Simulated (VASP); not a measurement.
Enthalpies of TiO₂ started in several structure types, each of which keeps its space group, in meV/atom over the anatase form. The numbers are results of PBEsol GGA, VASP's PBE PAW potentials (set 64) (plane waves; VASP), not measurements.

```
P (GPa)  anatase  rutile
-------  -------  ------
0              0      20
5              0     -10
10             0     -37
20             0     -83
45             0    -154
```

**Question.** Which of these forms is stable at each pressure?

**Answer.** The anatase form is lowest at zero pressure; rutile takes over from anatase near 3 GPa (by linear interpolation, static lattice, among these forms alone).

Structures that changed their space group on the way, and pressures that one of them lacks, are left out.
